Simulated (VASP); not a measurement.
WN (space group Fm-3m): the measured cell of entry 1538664 of the Crystallography Open Database is

Space group Fm-3m (No. 225); a = 4.130 Å, b = 4.130 Å, c = 4.130 Å, α = 90.00°, β = 90.00°, γ = 90.00°

```
atom  site  symmetry       x       y       z
----  ----  --------  ------  ------  ------
N       4b      m-3m  0.5000  0.5000  0.5000
W       4a      m-3m  0.0000  0.0000  0.0000
```
(The calculation used a cell of 2 atoms; values per cell refer to that cell.)

Computed with r2SCAN meta-GGA, VASP's PBE PAW potentials (set 64) (plane waves; VASP). Numerical set-up: 520 eV cut-off, 16×16×16 Γ-centred mesh, tetrahedra with Blöchl corrections, potentials N W_sv.

The calculation is for a static lattice at zero pressure; the measurement, whose temperature isn't given here, holds thermal and zero-point expansion. The entry's conditions were not checked, so it may have been measured under pressure.

Problem. How far does the relaxed conventional cell lie from the measured one?

Solution. 
|  | measured | computed | difference |
|---|---|---|---|
| a (Å) | 4.130 | 4.342 | +5.1 % |
| V (Å³/atom) | 8.81 | 10.23 | +16.2 % |

The structure comes from a measured WN entry (Fm-3m) of the Crystallography Open Database, whose conditions weren't checked. It was relaxed first, which changed the volume by +16 %. Symmetry was kept, so distortions that lower it aren't found. The electron count is odd and the run is not spin-polarised, which forces a metal.
